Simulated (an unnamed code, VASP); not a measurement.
# Cross-check of ZrO2 between VASP and the unnamed code, part 2 of 2

One calculation is typed for both programs; each brings its own data sets. How far apart do they land? The structure shown is the end of the unnamed-code relaxation below.

VASP 6.6.1 and the unnamed code.

So far. Step 3 (VASP: single point, PBEsol, pair 1): The run ends at a pressure of 13.97 GPa.

## Step 6: VASP: single point, PBEsol, pair 2

Level of this step: PBEsol; plane waves and PAW (Zr_sv, O) (VASP).

The same cell, functional, mesh and smearing now go to VASP, with its own data sets.

INCAR reads:

```
SYSTEM = ZrO2
PREC = Accurate
ENCUT = 600
EDIFF = 1E-06
NELM = 120
ISMEAR = -1
SIGMA = 0.02
LREAL = .FALSE.
ALGO = Normal
GGA = PS
NBANDS = 30
LASPH = .TRUE.
LORBIT = 11
LWAVE = .FALSE.
LCHARG = .FALSE.
ISIF = 2
GGA_COMPAT = .FALSE.
EFERMI = MIDGAP
KPAR = 2
```

POSCAR reads:

```
ZrO2
1.0
    3.5093172800      0.0000000000      0.0000000000
    0.0000000000      3.5093172800      0.0000000000
    0.0000000000      0.0000000000      5.1061683357
Zr O
2 4
Direct
    0.0000000000      0.0000000000      0.0000000000
    0.5000000000      0.5000000000      0.5000000000
    0.5000000000      0.0000000000      0.2500000000
    0.5000000000      0.0000000000      0.7500000000
    0.0000000000      0.5000000000      0.7500000000
    0.0000000000      0.5000000000      0.2500000000
```

KPOINTS reads:

```
Automatic mesh
0
Gamma
8 8 6
0 0 0
```

PAW data sets: Zr_sv and O (PBE family, release 64).

On the command line:

```
$ mpirun -np 2 vasp_std
```

Numbers of over 12 decimals in the logs are rounded to 6 here.

Log:

```text
[banner, memory and clock lines left out]
running    2 mpi-ranks, on    1 nodes
[...]
[... a notice as in an earlier step ...]

 LDA part: xc-table for (Slater+PW92), standard interpolation
 POSCAR, INCAR and KPOINTS ok, starting setup
[...]
entering main loop
       N       E                     dE             d eps       ncg     rms          rms(c)
DAV:   1     0.480803935527E+03    0.48080E+03   -0.30254E+04  3600   0.185E+03
DAV:   2    -0.387541836975E+02   -0.51956E+03   -0.50057E+03  4598   0.466E+02
DAV:   3    -0.697302441848E+02   -0.30976E+02   -0.30811E+02  5294   0.109E+02
DAV:   4    -0.712471456648E+02   -0.15169E+01   -0.15152E+01  5338   0.192E+01
[...]
DAV:  12    -0.597456447111E+02    0.89996E-04   -0.44282E-04  4222   0.143E-01    0.163E-02
DAV:  13    -0.597456470232E+02   -0.23121E-05   -0.33780E-05  4936   0.383E-02    0.135E-02
DAV:  14    -0.597456472351E+02   -0.21194E-06   -0.76522E-07  2694   0.585E-03
   1 F= -.59745647E+02 E0= -.59745647E+02  d E =0.000000E+00
```

OUTCAR, selected parts (step 6):

```text
  Total        5.2916634      5.2916634      0.1171093      0.0000000      0.0000000      0.0000000
  in kB      134.8225055    134.8225055      2.9837436      0.0000000      0.0000000      0.0000000
  external PRESSURE =      90.8762515 kB  Pullay stress =       0.0000000 kB

 POSITION                                       TOTAL-FORCE (eV/Angst)
 -----------------------------------------------------------------------------------
      0.00000      0.00000      0.00000        -0.000000     -0.000000      0.000000
      1.75466      1.75466      2.55308        -0.000000     -0.000000     -0.000000
      1.75466      0.00000      1.27654        -0.000000     -0.000000      0.000000
      1.75466      0.00000      3.82963         0.000000      0.000000      0.000000
      0.00000      1.75466      3.82963         0.000000      0.000000      0.000000
      0.00000      1.75466      1.27654         0.000000     -0.000000      0.000000
 -----------------------------------------------------------------------------------
    total drift:                                0.000000      0.000000      0.000000

  FREE ENERGIE OF THE ION-ELECTRON SYSTEM (eV)
  ---------------------------------------------------
  free  energy   TOTEN  =       -59.7456472351 eV

  energy  without entropy=      -59.7456472351  energy(sigma->0) =      -59.74564724

[... 1 part as in an earlier step ...]

[... 2 further parts left out ...]
[key lines of the parts left out:]
E-fermi :   9.3108
```

The run ends at a pressure of 9.09 GPa.

## Step 7: Side by side

Both answers:

| quantity | unnamed code | VASP | difference |
| --- | --- | --- | --- |
| pressure (GPa) | 8.78 | 9.09 | -0.31 |
| gap on the k mesh (eV) | 3.127 | 3.117 | +0.010 |

A gap on the mesh is an upper bound, since the band edges may lie between its points.

## Step 8: unnamed code: relaxation, PBEsol

This run makes the geometry at which the two programs are then compared. The cell compared in this pair holds 63.90 Å³, against 62.88 Å³ for the pair before.

The structure compared here is the end of the unnamed-code relaxation.

input.yaml reads:

```yaml
crystal:
  lattice:
    - [3.54512664, 0.0, 0.0]
    - [0.0, 3.54512664, 0.0]
    - [0.0, 0.0, 5.094593248]
  atoms:
    - { symbol: Zr, position: [0.0, 0.0, 0.0] }
    - { symbol: Zr, position: [0.5, 0.5, 0.5] }
    - { symbol: O, position: [0.5, 0.0, 0.25] }
    - { symbol: O, position: [0.5, 0.0, 0.75] }
    - { symbol: O, position: [0.0, 0.5, 0.75] }
    - { symbol: O, position: [0.0, 0.5, 0.25] }
kpoints:
  mp_grid: { grid: [8, 8, 6] }
scf:
  occupations: { method: fermi_dirac, width: 0.02 }
hamiltonian:
  xc: pbesol
  pseudopotentials: { kind: paw, paw: { folder: soft_1 }, xc_functional: pbe }
basis:
  ecutwfc: 600
output:
  forces: true
  stress: true
relax:
  f_tol: 0.005
  max_steps: 70
  cell: { stress_tol: 0.02, p_target: 0, fix: [a, b, alpha, beta, gamma] }
```

On the command line:

```
$ dft run input.yaml --threads 4 --pin off --max-ram 10240MiB --backend cpu --events-out ev --progress --plain --runs-dir out
```

Log:

```text
[...]
Crystal: 6 atoms, lattice volume = 64.028 Å³
Basis set: ecut = 600 eV, 2141 PW (Γ), exchange–correlation on 60×60×90 points (8 copies of the dense FFT grid, shifted against one another)
Bands: 30, of which v1, the nominal top of the filled ones, is band 24 counted from 1 (23 counted from 0)
Symmetry: 32 space group operations
[...]
k-points: 60 of 384
[...]
cell:  # Å, volume = 63.9018 Å³
    - [3.54512664, 0.0, 0.0]
    - [0.0, 3.54512664, 0.0]
    - [0.0, 0.0, 5.084513]
  atoms:
    - { symbol: Zr, position: [0, 0, 0] }
    - { symbol: Zr, position: [0.5, 0.5, 0.500000] }
    - { symbol: O, position: [0.5, 0, 0.250000] }
    - { symbol: O, position: [0.5, 0, 0.750000] }
    - { symbol: O, position: [0, 0.5, 0.750000] }
    - { symbol: O, position: [0, 0.5, 0.250000] }
[key lines of the parts left out:]
SCF converged after 6 iterations
Free energy (F): -10511.308999 eV
Fermi energy:    14.165271 eV
P = ⅓ Tr σ = 4.2425 GPa (42.425 kbar)
```

Together with a second run for the bands (not shown), it took 13 s on 4 threads of Arm Neoverse V2, shared host.

## Step 9: VASP: single point, PBEsol, pair 3

The same cell, functional, mesh and smearing now go to VASP, with its own data sets.

INCAR is that of step 6.

POSCAR, as its differences from that of step 6:

```diff
@@ -2,5 +2,5 @@
 1.0
-    3.5093172800      0.0000000000      0.0000000000
-    0.0000000000      3.5093172800      0.0000000000
-    0.0000000000      0.0000000000      5.1061683357
+    3.5451266400      0.0000000000      0.0000000000
+    0.0000000000      3.5451266400      0.0000000000
+    0.0000000000      0.0000000000      5.0845127244
 Zr O
```

KPOINTS is that of step 6.

On the command line:

```
$ mpirun -np 2 vasp_std
```

Log:

```text
[... set-up lines as in an earlier step ...]
 entering main loop
       N       E                     dE             d eps       ncg     rms          rms(c)
DAV:   1     0.478382229988E+03    0.47838E+03   -0.30218E+04  3600   0.185E+03
DAV:   2    -0.371895769703E+02   -0.51557E+03   -0.49582E+03  4576   0.461E+02
DAV:   3    -0.698534397264E+02   -0.32664E+02   -0.32466E+02  5310   0.111E+02
DAV:   4    -0.713760621944E+02   -0.15226E+01   -0.15212E+01  5184   0.195E+01
[...]
DAV:  12    -0.598285545782E+02    0.10784E-03   -0.52806E-04  4118   0.153E-01    0.170E-02
DAV:  13    -0.598285573451E+02   -0.27668E-05   -0.37889E-05  4962   0.403E-02    0.137E-02
DAV:  14    -0.598285576065E+02   -0.26148E-06   -0.81398E-07  2700   0.599E-03
   1 F= -.59828558E+02 E0= -.59828558E+02  d E =0.000000E+00
```

OUTCAR, selected parts (step 9):

```text
  Total        2.6476473      2.6476473      0.1089265      0.0000000      0.0000000      0.0000000
  in kB       66.3831509     66.3831509      2.7310599      0.0000000      0.0000000      0.0000000
  external PRESSURE =      45.1657873 kB  Pullay stress =       0.0000000 kB

 POSITION                                       TOTAL-FORCE (eV/Angst)
 -----------------------------------------------------------------------------------
      0.00000      0.00000      0.00000        -0.000000      0.000000      0.000000
      1.77256      1.77256      2.54226         0.000000      0.000000     -0.000000
      1.77256      0.00000      1.27113        -0.000000      0.000000     -0.000000
      1.77256      0.00000      3.81338        -0.000000     -0.000000      0.000000
      0.00000      1.77256      3.81338         0.000000     -0.000000     -0.000000
      0.00000      1.77256      1.27113        -0.000000     -0.000000      0.000000
 -----------------------------------------------------------------------------------
    total drift:                                0.000000      0.000000      0.000000

  FREE ENERGIE OF THE ION-ELECTRON SYSTEM (eV)
  ---------------------------------------------------
  free  energy   TOTEN  =       -59.8285576065 eV

  energy  without entropy=      -59.8285576065  energy(sigma->0) =      -59.82855761

[... 1 part as in an earlier step ...]

[... 2 further parts left out ...]
[key lines of the parts left out:]
E-fermi :   9.1178
```

The run ends at a pressure of 4.52 GPa.

## Step 10: Comparison

Compared:

| quantity | unnamed code | VASP | difference |
| --- | --- | --- | --- |
| pressure (GPa) | 4.24 | 4.52 | -0.27 |
| gap on the k mesh (eV) | 3.243 | 3.233 | +0.009 |

A gap on the mesh is an upper bound, since the band edges may lie between its points.

## Step 11: Outcome

```yaml
difference_in_gap_on_the_k_mesh_single_point_pbesol_pair_1: 0.010 eV
difference_in_gap_on_the_k_mesh_single_point_pbesol_pair_2: 0.0099 eV
difference_in_gap_on_the_k_mesh_single_point_pbesol_pair_3: 0.0093 eV
```

In words: The difference in gap on the k mesh is 0.010 eV (single point, PBEsol, pair 1), within the 0.08 eV picked in this series as the mark of a large difference. 3 further pairs of this series are not shown here. How closely two codes agree says nothing of how well the functional describes the real material.

[Lines on the potential files, build, host, timing and source positions are cut from VASP's logs without a mark.]

[Logs are printed without paths, hosts, clocks, repeated set-up lines and the standing remarks that a program may print on its own settings, such as how far it seeks lower states.]

[Hosts, paths, dates, database ids (printed as entryN), source tags and the programs' standing remarks are cut or masked in the printed files.]

[VASP runs that did not converge can be left out without a line of their own.]
